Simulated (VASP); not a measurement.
Level of theory: r2SCAN meta-GGA, VASP's PBE PAW potentials (set 64) (plane waves; VASP).

Input for VASP

**POSCAR**
```
Cs
1
   -3.1277124645     3.1277124645     3.1277124645
    3.1277124645    -3.1277124645     3.1277124645
    3.1277124645     3.1277124645    -3.1277124645
Cs
1
Direct
  0.0000000000   0.0000000000   0.0000000000
```

INCAR:
```
# general
SYSTEM  = Cs
PREC    = Accurate
ENCUT   = 480
LREAL   = .FALSE.
LASPH   = .TRUE.

# electronic loop
EDIFF   = 1E-7
NELM    = 100
ALGO    = Normal
LMAXMIX = 4
LMIXTAU = .TRUE.

# smearing
ISMEAR  = 1
SIGMA   = 0.1

# functional
METAGGA = R2SCAN

# ions
ISIF    = 2

# output
LWAVE   = .FALSE.
LCHARG  = .FALSE.
```

### KPOINTS
```
kpoints
0
G
  8 8 8
```

POTCAR, in this order: Cs_sv (PBE.64 set). Program: vasp_std.

What VASP printed:

File OSZICAR:
```
       N       E                     dE             d eps       ncg     rms          rms(c)
DAV:   1     0.308674176572E+02    0.30867E+02   -0.30148E+03   464   0.773E+02
DAV:   2    -0.213834588904E+02   -0.52251E+02   -0.51495E+02   640   0.125E+02
DAV:   3    -0.269712403027E+02   -0.55878E+01   -0.55861E+01   464   0.492E+01
DAV:   4    -0.270542440046E+02   -0.83004E-01   -0.83002E-01   840   0.758E+00
DAV:   5    -0.270544081648E+02   -0.16416E-03   -0.16416E-03   640   0.208E-01    0.244E-01
DAV:   6    -0.257694884884E+02    0.12849E+01   -0.98643E-02   480   0.352E+00    0.243E-01
DAV:   7    -0.245063582645E+02    0.12631E+01   -0.78696E-01   528   0.559E+00    0.466E-01
DAV:   8    -0.247993984608E+02   -0.29304E+00   -0.63330E-01   544   0.574E+00    0.106E-01
DAV:   9    -0.249136025450E+02   -0.11420E+00   -0.44101E-01   528   0.482E+00    0.215E-01
DAV:  10    -0.249215264713E+02   -0.79239E-02   -0.12011E-01   480   0.384E+00    0.302E-02
DAV:  11    -0.250236806784E+02   -0.10215E+00   -0.10686E-01   480   0.338E+00    0.464E-02
DAV:  12    -0.250253855984E+02   -0.17049E-02   -0.18839E-02   512   0.204E+00    0.287E-02
DAV:  13    -0.250283548940E+02   -0.29693E-02   -0.14071E-03   584   0.625E-01    0.253E-02
DAV:  14    -0.250159822454E+02    0.12373E-01   -0.13938E-02   488   0.179E+00    0.139E-02
DAV:  15    -0.250177125036E+02   -0.17303E-02   -0.42339E-03   480   0.102E+00    0.950E-03
DAV:  16    -0.250180760491E+02   -0.36355E-03   -0.34512E-05   816   0.864E-02    0.842E-03
DAV:  17    -0.250139366683E+02    0.41394E-02   -0.12761E-03   480   0.400E-01    0.924E-03
DAV:  18    -0.250131362729E+02    0.80040E-03   -0.37255E-04   576   0.228E-01    0.956E-03
DAV:  19    -0.250129321461E+02    0.20413E-03   -0.30435E-04   520   0.226E-01    0.813E-03
DAV:  20    -0.250123557209E+02    0.57643E-03   -0.12309E-03   480   0.338E-01    0.492E-03
DAV:  21    -0.250123556534E+02    0.67548E-07   -0.69329E-06   776   0.156E-02    0.479E-03
DAV:  22    -0.250123753546E+02   -0.19701E-04   -0.77097E-06   520   0.391E-02    0.522E-03
DAV:  23    -0.250124124123E+02   -0.37058E-04   -0.13907E-05   520   0.343E-02    0.452E-03
DAV:  24    -0.250124837420E+02   -0.71330E-04   -0.27518E-04   480   0.165E-01    0.516E-03
DAV:  25    -0.250124730647E+02    0.10677E-04   -0.21540E-06   744   0.130E-02    0.528E-03
DAV:  26    -0.250125143356E+02   -0.41271E-04   -0.30565E-05   480   0.675E-02    0.657E-03
DAV:  27    -0.250124905150E+02    0.23821E-04   -0.75537E-06   512   0.251E-02    0.760E-03
DAV:  28    -0.250124743924E+02    0.16123E-04   -0.77055E-06   496   0.260E-02    0.811E-03
DAV:  29    -0.250124752477E+02   -0.85533E-06   -0.22443E-07   696   0.675E-03    0.803E-03
DAV:  30    -0.250124762329E+02   -0.98518E-06   -0.37261E-08   568   0.189E-03    0.808E-03
DAV:  31    -0.250124666866E+02    0.95462E-05   -0.11073E-05   496   0.297E-02    0.634E-03
DAV:  32    -0.250124652801E+02    0.14066E-05   -0.84095E-06   496   0.368E-02    0.500E-03
DAV:  33    -0.250124629974E+02    0.22827E-05   -0.29489E-06   496   0.169E-02    0.282E-03
DAV:  34    -0.250124610197E+02    0.19777E-05   -0.19474E-06   488   0.173E-02    0.131E-03
DAV:  35    -0.250124623606E+02   -0.13409E-05   -0.13651E-06   504   0.119E-02    0.531E-04
DAV:  36    -0.250124615965E+02    0.76405E-06   -0.38958E-07   488   0.837E-03    0.353E-04
DAV:  37    -0.250124623936E+02   -0.79710E-06   -0.50549E-07   520   0.982E-03    0.213E-04
DAV:  38    -0.250124623273E+02    0.66338E-07   -0.54981E-07   512   0.103E-02
   1 F= -.25012462E+02 E0= -.25011587E+02  d E =-.262655E-02
```

**OUTCAR**
```
------------------------ aborting loop because EDIFF is reached ----------------------------------------
  FORCE on cell =-STRESS in cart. coord.  units (eV):
  Direction    XX          YY          ZZ          XY          YZ          ZX
  --------------------------------------------------------------------------------------
  Total        0.0126034      0.0126034      0.0126034      0.0000000      0.0000000      0.0000000
  in kB        0.1649896      0.1649896      0.1649896      0.0000000      0.0000000      0.0000000
  external PRESSURE =       0.1649896 kB  Pullay stress =       0.0000000 kB
  volume of cell :      122.39
      direct lattice vectors                 reciprocal lattice vectors
    -3.127712465  3.127712465  3.127712465     0.000000000  0.159861242  0.159861242
     3.127712465 -3.127712465  3.127712465     0.159861242  0.000000000  0.159861242
     3.127712465  3.127712465 -3.127712465     0.159861242  0.159861242  0.000000000
 POSITION                                       TOTAL-FORCE (eV/Angst)
 -----------------------------------------------------------------------------------
      0.00000      0.00000      0.00000        -0.000000      0.000000      0.000000
 -----------------------------------------------------------------------------------
    total drift:                                0.000000      0.000000     -0.000000
  FREE ENERGIE OF THE ION-ELECTRON SYSTEM (eV)
  ---------------------------------------------------
  free  energy   TOTEN  =       -25.0124623273 eV

  energy  without entropy=      -25.0098357798  energy(sigma->0) =      -25.01158681
```
(Selected blocks of OUTCAR.)

OUTCAR:
```
 val. band max:        0.4002070459   @ k =   0.2500   0.2500   0.0000

 cond. band min:       0.4512927683   @ k =   0.3750   0.1250  -0.0000


 Fermi energy:         0.4214126084

 k-point     1 :       0.0000    0.0000    0.0000
  band No.  band energies     occupation
      1     -24.4390      2.00000
      2     -10.8141      2.00000
      3     -10.8141      2.00000
      4     -10.8141      2.00000
      5      -1.3284      2.00000
      6       3.1638      0.00000
      7       3.1638      0.00000
      8       3.1638      0.00000

 k-point     2 :       0.1250    0.0000    0.0000
  band No.  band energies     occupation
      1     -24.4382      2.00000
      2     -10.8312      2.00000
      3     -10.8195      2.00000
      4     -10.8142      2.00000
      5      -1.1578      2.00000
      6       2.9364      0.00000
      7       2.9679      0.00000
      8       3.3313      0.00000

 k-point     3 :       0.2500    0.0000    0.0000
  band No.  band energies     occupation
      1     -24.4363      2.00000
      2     -10.8717      2.00000
      3     -10.8325      2.00000
      4     -10.8143      2.00000
      5      -0.6791      2.00000
      6       2.2601     -0.00000
      7       2.6116      0.00000
      8       3.8223      0.00000

 k-point     4 :       0.3750    0.0000    0.0000
  band No.  band energies     occupation
      1     -24.4344      2.00000
      2     -10.9112      2.00000
      3     -10.8454      2.00000
      4     -10.8145      2.00000
      5      -0.0020      2.00000
      6       1.5879     -0.00000
      7       2.3420     -0.00000
      8       3.9521      0.00000

 k-point     5 :       0.5000    0.0000    0.0000
  band No.  band energies     occupation
      1     -24.4336      2.00000
      2     -10.9273      2.00000
      3     -10.8508      2.00000
      4     -10.8145      2.00000
      5       0.5181     -0.04267
      6       1.1319     -0.00000
      7       2.2456     -0.00000
...
```

Unless said otherwise, spin-orbit coupling is left out, though it shifts the bands of the heavy elements here.

The crystal is Cs in the bcc structure, a metal: the printed band maximum and minimum belong to the same half-filled band at two points of the k-mesh and don't mark a gap. The cell was relaxed first with PBE, not r2SCAN, which changed the volume by +8 % from the starting guess.
